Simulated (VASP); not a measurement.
# GaF (F-43m) in VASP: further runs

The runs below take GaF through relaxation of cell and atoms, with PBE, LDA, PBEsol, r2SCAN.

All numbers are computed with VASP 6.6.1; they aren't measurements. Logs are shortened: lines on timing, memory, paths and dates and some standing lists are left out, and cuts for length are marked.

### Step 1. The structure

The structure is cubic, space group F-43m (No. 216). The conventional cell has a = 5.154 Å, b = 5.154 Å, c = 5.154 Å, α = 90.00°, β = 90.00°, γ = 90.00°. Ga (site symmetry -43m) has 4 F at 2.23 Å as nearest neighbours. F (site symmetry -43m) is surrounded by 4 Ga at 2.23 Å.

The cell was built by a generator and needn't be a form met in nature.

### Step 2. Relaxation of cell and atoms, PBE

Contents of INCAR:

```
PREC = Accurate
ENCUT = 600
EDIFF = 1E-6
ISMEAR = -1
SIGMA = 0.05
LREAL = F
LASPH = T
NELM = 100
ALGO = Fast
ISIF = 3
LWAVE = F
LCHARG = F
GGA = PE
IBRION = 2
NSW = 60
EDIFFG = -0.01
```

Contents of KPOINTS:

```
Automatic mesh
0
Gamma
  9 9 9
```

Contents of POSCAR:

```
GaF
1.0
    0.0000000000      2.5769602800      2.5769602800
    2.5769602800      0.0000000000      2.5769602800
    2.5769602800      2.5769602800      0.0000000000
Ga F
1 1
Direct
    0.2500000000      0.2500000000      0.2500000000
    0.0000000000      0.0000000000      0.0000000000
```

Potentials or basis: VASP PAW PBE potentials, release 64 (Ga_d, F).

Started as:

```
$ cat potpaw_PBE.64/Ga_d/POTCAR potpaw_PBE.64/F/POTCAR > POTCAR
$ mpirun -np 1 vasp_std > vasp.out
```

OUTCAR:

```text
PREC = Accurate
   ENCUT = 600
   EDIFF = 1E-6
   ISMEAR = -1
   LREAL = F
   LASPH = T
   NELM = 100
   ISIF = 3
   GGA = PE
   IBRION = 2
   NSW = 60
   EDIFFG = -0.01

 ion  position               nearest neighbor table
   1  0.250  0.250  0.250-   2 2.23   2 2.23   2 2.23   2 2.23
   2  0.000  0.000  0.000-   1 2.23   1 2.23   1 2.23   1 2.23

  LATTYP: Found a face centered cubic cell.
 ALAT       =     5.1539205600

  Lattice vectors:

 A1 = (   0.0000000000,   2.5769602800,   2.5769602800)
 A2 = (   2.5769602800,   0.0000000000,   2.5769602800)
 A3 = (   2.5769602800,   2.5769602800,   0.0000000000)

Analysis of symmetry for initial positions (statically):
=====================================================================
 Subroutine PRICEL returns:
 Original cell was already a primitive cell.

 Routine SETGRP: Setting up the symmetry group for a
 face centered cubic supercell.

 Subroutine GETGRP returns: Found 24 space group operations
 (whereof 24 operations were pure point group operations)
 out of a pool of 48 trial point group operations.

The static configuration has the point symmetry T_d .

Analysis of symmetry for dynamics (positions and initial velocities):
=====================================================================
 Subroutine PRICEL returns:
 Original cell was already a primitive cell.

 Routine SETGRP: Setting up the symmetry group for a
 face centered cubic supercell.

 Subroutine GETGRP returns: Found 24 space group operations
 (whereof 24 operations were pure point group operations)
 out of a pool of 48 trial point group operations.

The dynamic configuration has the point symmetry T_d .

 Subroutine INISYM returns: Found 24 space group operations
 (whereof 24 operations are pure point group operations),
 and found     1 'primitive' translations

----------------------------------------------------------------------------------------

                                     Primitive cell

  volume of cell :      34.2258

  direct lattice vectors                    reciprocal lattice vectors
     0.000000000  2.576960280  2.576960280    -0.194027050  0.194027050  0.194027050
     2.576960280  0.000000000  2.576960280     0.194027050 -0.194027050  0.194027050
     2.576960280  2.576960280  0.000000000     0.194027050  0.194027050 -0.194027050

  length of vectors
     3.644372178  3.644372178  3.644372178     0.336064708  0.336064708  0.336064708

  position of ions in fractional coordinates (direct lattice)
     0.250000000  0.250000000  0.250000000
     0.000000000  0.000000000  0.000000000

  ion indices of the primitive-cell ions
   primitive index   ion index
                 1           1
                 2           2

----------------------------------------------------------------------------------------

 KPOINTS: Automatic mesh

Automatic generation of k-mesh.
 Grid dimensions read from file:
 generate k-points for:    9    9    9

 Generating k-lattice:

  Cartesian coordinates                     Fractional coordinates (reciprocal lattice)
    -0.021558561  0.021558561  0.021558561     0.111111111  0.000000000  0.000000000
     0.021558561 -0.021558561  0.021558561     0.000000000  0.111111111  0.000000000
     0.021558561  0.021558561 -0.021558561     0.000000000  0.000000000  0.111111111

  Length of vectors
     0.037340523  0.037340523  0.037340523

  Shift w.r.t. Gamma in fractional coordinates (k-lattice)
     0.000000000  0.000000000  0.000000000

 Subroutine IBZKPT returns following result:
 ===========================================

 Found     35 irreducible k-points:

 Following reciprocal coordinates:
            Coordinates               Weight
  0.000000  0.000000  0.000000      1.000000
  0.111111  0.000000  0.000000      8.000000
  0.222222  0.000000  0.000000      8.000000
  0.333333  0.000000  0.000000      8.000000
  0.444444  0.000000  0.000000      8.000000
  0.111111  0.111111  0.000000      6.000000
[... 16 lines left out ...]
 -0.333333  0.333333  0.000000     12.000000
  0.444444  0.444444  0.000000      6.000000
 [... further k-points ...]
   k-points           NKPTS =     35   k-points in BZ     NKDIM =     35   number of bands    NBANDS=     14
   number of dos      NEDOS =    301   number of ions     NIONS =      2
   total plane-waves  NPLWV =  27000
   dimension x,y,z NGX =    30 NGY =   30 NGZ =   30
   dimension x,y,z NGXF=    60 NGYF=   60 NGZF=   60
   ions per type =               1   1
   NGX,Y,Z   is equivalent  to a cutoff of  13.69, 13.69, 13.69 a.u.
   NGXF,Y,Z  is equivalent  to a cutoff of  27.37, 27.37, 27.37 a.u.
 SYSTEM =  unknown system
   PREC   = accura    normal or accurate (medium, high low for compatibility)
   ISTART =      0    job   : 0-new  1-cont  2-samecut
   ICHARG =      2    charge: 1-file 2-atom 10-const
   ISPIN  =      1    spin polarized calculation?
   LNONCOLLINEAR =      F non collinear calculations
   LSORBIT =      F    spin-orbit coupling
   LASPH  =      T    aspherical Exc in radial PAW
   ENCUT  =  600.0 eV  44.10 Ry    6.64 a.u.   7.28  7.28  7.28*2*pi/ulx,y,z
   NELM   =    100;   NELMIN=  2; NELMDL= -5     # of ELM steps
   EDIFF  = 0.1E-05   stopping-criterion for ELM
   LREAL  =      F    real-space projection
   EDIFFG = -.1E-01   stopping-criterion for IOM
   NSW    =     60    number of steps for IOM
   IBRION =      2    ionic relax: 0-MD 1-quasi-New 2-CG
   NFREE  =      1    steps in history (QN), initial steepest desc. (CG)
   ISIF   =      3    stress and relaxation
   ISYM   =      2    0-nonsym 1-usesym 2-fastsym
   POTIM  = 0.5000    time-step for ionic-motion
   TEBEG  =    0.0;   TEEND  =   0.0 temperature during run
   PSTRESS=    0.0 pullay stress
   NELECT =      20.0000    total number of electrons
   NUPDOWN=      -1.0000    fix difference up-down
   EMIN   =  10.00;   EMAX   =-10.00  energy-range for DOS
   EFERMI =   0.00;   METHOD = LEGACY
   ISMEAR =    -1;   SIGMA  =   0.05  broadening in eV -4-tet -1-fermi 0-gaus
   EFERMI_NEDOS =   21; number of points for ismear=-14 and -15
   IALGO  =     68    algorithm
   IMIX   =      4    mixing-type and parameters
     AMIX     =   0.40;   BMIX     =  1.00
     AMIX_MAG =   1.60;   BMIX_MAG =  1.00
  volume/ion in A,a.u.               =      17.11       115.48
  Fermi-wavevector in a.u.,A,eV,Ry     =   1.368675  2.586421 25.487415  1.873272
  Thomas-Fermi vector in A             =   2.494618
   LORBIT       =      0    0 simple, 1 ext, 2 COOP (PROOUT), +10 PAW based schemes
   GGA     = PE    functional components
   LHFCALC =     F    Hartree Fock is set to
   AEXX    =    0.0000 exact exchange contribution
   IVDW    =     0    specifies the selected vdW correction
   LEPSILON=     F    determine dielectric tensor
   LRPA    =     F    only Hartree local field effects (RPA)
 conjugate gradient relaxation of ions
 non-spin polarized calculation
 RMM-DIIS sequential band-by-band and
  energy-cutoff  :      600.00
  volume of cell :       34.23
 maximum number of plane-waves:      1158
 NGX is ok and might be reduce to    30
   NGX = 15   NGY = 15   NGZ = 15

--------------------------------------- Ionic step        1  -------------------------------------------

 number of electron      19.9999992 magnetization

 Free energy of the ion-electron system (eV)
  ---------------------------------------------------
  ext. energy  EPLUGINS =         0.00000000
  ---------------------------------------------------
  free energy    TOTEN  =        -7.11594528 eV

  energy without entropy =       -7.11594305  energy(sigma->0) =       -7.11594416

------------------------ aborting loop because EDIFF is reached ----------------------------------------

  FORCE on cell =-STRESS in cart. coord.  units (eV):
  Direction    XX          YY          ZZ          XY          YZ          ZX
  --------------------------------------------------------------------------------------
  -------------------------------------------------------------------------------------
  Total        3.0859855      3.0859855      3.0859855     -0.0000000      0.0000000     -0.0000000
  in kB      144.4612249    144.4612249    144.4612249     -0.0000000      0.0000000     -0.0000000
  external PRESSURE =     144.4612249 kB  Pullay stress =       0.0000000 kB
[... 165 lines left out ...]
  energy  without entropy=       -7.5268265709  energy(sigma->0) =       -7.52682657

--------------------------------------- Ionic step        6  -------------------------------------------

 number of electron      20.0000002 magnetization

 Free energy of the ion-electron system (eV)
  ---------------------------------------------------
  ext. energy  EPLUGINS =         0.00000000
  ---------------------------------------------------
  free energy    TOTEN  =        -7.52682724 eV

  energy without entropy =       -7.52682724  energy(sigma->0) =       -7.52682724

 E-fermi :   1.1885     XC(G=0):  -8.0276

 val. band max:        0.0414020623   @ k =  -0.4444   0.4444   0.0000
 cond. band min:       2.4184064777   @ k =   0.4444   0.4444   0.0000
 fundamental gap:      2.3770044154
 Fermi energy:         1.1884889721

 k-point     1 :       0.0000    0.0000    0.0000
  band No.  band energies     occupation
      1     -21.8308      2.00000
      2     -13.4107      2.00000
      3     -13.4107      2.00000
      4     -13.4107      2.00000
      5     -13.3875      2.00000
      6     -13.3875      2.00000
      7      -3.9269      2.00000
      8      -3.2735      2.00000
      9      -3.2735      2.00000
     10      -3.2735      2.00000
     11       6.5963      0.00000
     12       6.5963      0.00000
     13       6.5963      0.00000
     14      10.0473      0.00000
[... 375 lines left out ...]
 k-point    24 :       0.4444    0.4444    0.0000
  band No.  band energies     occupation
      1     -21.7734      2.00000
      2     -13.4019      2.00000
      3     -13.3808      2.00000
      4     -13.3808      2.00000
      5     -13.3786      2.00000
      6     -13.3725      2.00000
      7      -5.0909      2.00000
      8      -3.6756      2.00000
      9      -3.6756      2.00000
     10      -0.0873      2.00000
     11       2.4184      0.00000
     12       6.1817      0.00000
     13       6.1817      0.00000
     14       7.7321      0.00000

 [... further k-points ...]
[... 5 lines left out ...]
  --------------------------------------------------------------------------------------
  -------------------------------------------------------------------------------------
  Total        0.0163630      0.0163630      0.0163630      0.0000000      0.0000000     -0.0000000
  in kB        0.5751296      0.5751296      0.5751296      0.0000000      0.0000000     -0.0000000
  external PRESSURE =       0.5751296 kB  Pullay stress =       0.0000000 kB
[... 17 lines left out ...]
  FREE ENERGIE OF THE ION-ELECTRON SYSTEM (eV)
  ---------------------------------------------------
  free  energy   TOTEN  =        -7.5268272398 eV

  energy  without entropy=       -7.5268272398  energy(sigma->0) =       -7.52682724

 reached required accuracy - stopping structural energy minimisation
```

Wall time 47 s (1 thread of Intel Xeon 6975P-C (Granite Rapids), shared host); peak memory 0.18 GiB.

Results:

| Property | Result |
| --- | --- |
| Free energy | -7.5268 eV |
| Relaxed volume | 22.79 Å³/atom |
| Relaxed cell | a = 4.010 Å, b = 4.010 Å, c = 4.010 Å, α = 60.00°, β = 60.00°, γ = 60.00° |
| Space group after relaxing (to 0.05 Å) | F-43m (No. 216) |
| Energy gained by relaxing | 205.4 meV/atom |
| Ionic steps | 6 |
| Pressure after relaxing | 0.1 GPa |
| Band gap on the k mesh | 2.38 eV, indirect (least direct gap 2.40 eV) |

Step by step:
```tsv
step	energy change (eV)	largest force (eV/Å)	pressure (GPa)	volume (Å³)
1	0.0000	0.0000	14.45	34.23
2	-0.3871	0.0000	2.47	42.45
3	-0.4026	0.0000	-1.19	47.74
4	-0.4108	0.0000	-0.09	45.84
5	-0.4109	0.0000	0.10	45.58
6	-0.4109	0.0000	0.06	45.58
```

Final structure:
```yaml
crystal:
  lattice:
    - [0.00000, 2.83526, 2.83526]
    - [2.83526, 0.00000, 2.83526]
    - [2.83526, 2.83526, 0.00000]
  atoms:
    - { symbol: Ga, position: [0.25000, 0.25000, 0.25000] }
    - { symbol: F, position: [0.00000, 0.00000, 0.00000] }
```

Caveat: the volume moved by over 15 % at a fixed basis, so the end points are rough; an odd mesh through Γ misses points on the zone boundary, where band edges often lie. Expect the measured gap to be larger: semilocal functionals such as PBE lack the derivative discontinuity.

### Step 3. Relaxation of cell and atoms, LDA

Contents of INCAR:

```
PREC     = Accurate       # precision mode
ENCUT    = 600            # plane-wave cutoff, eV
EDIFF    = 1E-7           # SCF threshold, eV
ISMEAR   = -1             # smearing method
SIGMA    = 0.05           # smearing width, eV
LREAL    = False          # projectors in reciprocal space
LASPH    = True           # aspherical terms in the spheres
NELM     = 60             # most SCF steps
ALGO     = Fast           # electronic algorithm
ISIF     = 3              # what is computed and relaxed
LWAVE    = False          # write WAVECAR
LCHARG   = False          # write CHGCAR
IBRION   = 2              # ionic algorithm
NSW      = 40             # ionic steps
EDIFFG   = -0.005         # ionic threshold
```

KPOINTS is that of step 2.

POSCAR is that of step 2.

Potentials or basis: VASP PAW LDA potentials, release 64 (Ga_d, F).

Started as:

```
$ cat potpaw_LDA.64/Ga_d/POTCAR potpaw_LDA.64/F/POTCAR > POTCAR
$ mpirun -np 1 vasp_std > vasp.out
```

Wall time 38 s (1 thread of Intel Xeon 6975P-C (Granite Rapids), shared host); peak memory 0.16 GiB.

The run converged. Its results:

```
Free energy                            : -8.4355 eV
Relaxed volume                         : 20.10 Å³/atom
Relaxed cell                           : a = 3.845 Å, b = 3.845 Å, c = 3.845 Å, α = 60.00°, β = 60.00°, γ = 60.00°
Space group after relaxing (to 0.05 Å) : F-43m (No. 216)
Energy gained by relaxing              : 67.5 meV/atom
Ionic steps                            : 4
Pressure after relaxing                : 0.0 GPa
Band gap on the k mesh                 : 1.78 eV, direct
```

Step by step:
| step | energy change (eV) | largest force (eV/Å) | pressure (GPa) | volume (Å³) |
| --- | --- | --- | --- | --- |
| 1 | 0.0000 | 0.0000 | 8.29 | 34.23 |
| 2 | -0.1289 | 0.0000 | 1.42 | 38.80 |
| 3 | -0.1348 | 0.0000 | -0.25 | 40.46 |
| 4 | -0.1350 | 0.0000 | 0.00 | 40.20 |

Final structure:
```xyz
2
Lattice="0.0000 2.7190 2.7190 2.7190 0.0000 2.7190 2.7190 2.7190 0.0000" Properties=species:S:1:pos:R:3 pbc="T T T"
Ga    1.3595    1.3595    1.3595
F     0.0000    0.0000    0.0000
```

Levels at points of the mesh, in eV from the valence-band top:
```
           k point  band 7  band 8  band 9  band 10  band 11  band 12  band 13  band 14
(0.00, 0.00, 0.00)   -4.55   -4.23   -4.23    -4.23     6.57     6.57     6.57    10.31
```

Caveat: the volume moved by over 15 % at a fixed basis, so the end points are rough; an odd mesh through Γ misses points on the zone boundary, where band edges often lie. As with any semilocal functional, this LDA gap is likely too small.

(Continued in part 2 of 2.)
